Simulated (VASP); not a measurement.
Level of theory: exact exchange on PBE orbitals, VASP's PBE PAW potentials (set 64) (plane waves; VASP).

VASP input:

File POSCAR:
```
C
1
    0.0000000000     1.7346120000     1.7346120000
    1.7346120000     0.0000000000     1.7346120000
    1.7346120000     1.7346120000     0.0000000000
C
2
Direct
  0.0000000000   0.0000000000   0.0000000000
  0.2500000000   0.2500000000   0.2500000000
```

**INCAR**
```
SYSTEM = C
PREC = Normal
ENCUT = 500
EDIFF = 1E-8
NELM = 1
ALGO = Eigenval
LREAL = .FALSE.
LASPH = .TRUE.
ISMEAR = 0
SIGMA = 0.01
GGA = PE
LWAVE = .FALSE.
LCHARG = .FALSE.
AEXX = 1.0
ALDAC = 0.0
AGGAC = 0.0
LHFCALC = .TRUE.
PRECFOCK = Normal
ISYM = 3
```

File KPOINTS:
```
Automatic mesh
0
Gamma
4 4 4
0 0 0
```

POTCAR, in this order: C_GW_new (PBE.64 set). Program: vasp_std. Read from the step before: WAVECAR.

Output of the run:

OSZICAR:
```
       N       E                     dE             d eps       ncg     rms          rms(c)
EIG:   1    -0.302509696765E+02   -0.30251E+02    0.00000E+00     0   0.000E+00
   1 F= -.30250970E+02 E0= -.30250970E+02  d E =-.618874E-33
```

### OUTCAR
```
------------------------ aborting loop because EDIFF is reached ----------------------------------------
  volume of cell :       10.44
      direct lattice vectors                 reciprocal lattice vectors
     0.000000000  1.734612000  1.734612000    -0.288248899  0.288248899  0.288248899
     1.734612000  0.000000000  1.734612000     0.288248899 -0.288248899  0.288248899
     1.734612000  1.734612000  0.000000000     0.288248899  0.288248899 -0.288248899
 POSITION                                       TOTAL-FORCE (eV/Angst)
 -----------------------------------------------------------------------------------
      0.00000      0.00000      0.00000         0.000000      0.000000      0.000000
      0.86731      0.86731      0.86731        -0.000000     -0.000000     -0.000000
 -----------------------------------------------------------------------------------
    total drift:                                0.000000      0.000000      0.000000
  FREE ENERGIE OF THE ION-ELECTRON SYSTEM (eV)
  ---------------------------------------------------
  free  energy   TOTEN  =       -30.2509696765 eV

  energy  without entropy=      -30.2509696765  energy(sigma->0) =      -30.25096968

  exchange ACFDT corr.  =         0.00000000  see jH, gK, PRB 81, 115126
```
(Selected blocks of OUTCAR.)

This step gives the Hartree–Fock energy on fixed PBE orbitals; it contains no correlation energy.

The compound is C in the diamond structure. This cell is one point of a volume scan, at 0.92 of the reference volume. The k-mesh is coarse (spacing up to 0.78 per Å, 2π included), so the numbers may not be converged in it.
